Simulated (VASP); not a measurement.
NbC (rock salt) relaxed at rising pressure, in one space group throughout; other phases were not tried. The pressures are those reached. Level of theory: PBEsol GGA, VASP's PBE PAW potentials (set 64) (plane waves; VASP).

| P (GPa) | V (Å³/atom) | k-mesh |
|---|---|---|
| -0.19 | 11.001 | 14×14×14 |
| 4.96 | 10.834 | 14×14×14 |
| 9.96 | 10.681 | 14×14×14 |
| 20.03 | 10.403 | 14×14×14 |
| 30.08 | 10.158 | 14×14×14 |

A change of mesh leaves a small step in the series.

Fit an equation of state and predict the volume at 44.96 GPa.

Least squares on the third-order Birch-Murnaghan form, P = (3B0/2)(y⁷ − y⁵)[1 + (3/4)(B′ − 4)(y² − 1)] with y = (V0/V)^(1/3), gives V0 = 10.995 Å³/atom, B0 = 324 GPa and B′ = 4.0, and so 9.839 Å³/atom. The run gave 9.840 Å³/atom, +0.0 % from the fit.

Pressures at which the relaxation failed are left out.

The compound is NbC in the rock salt structure. The electron count is odd and the run is not spin-polarised, which forces a metal.
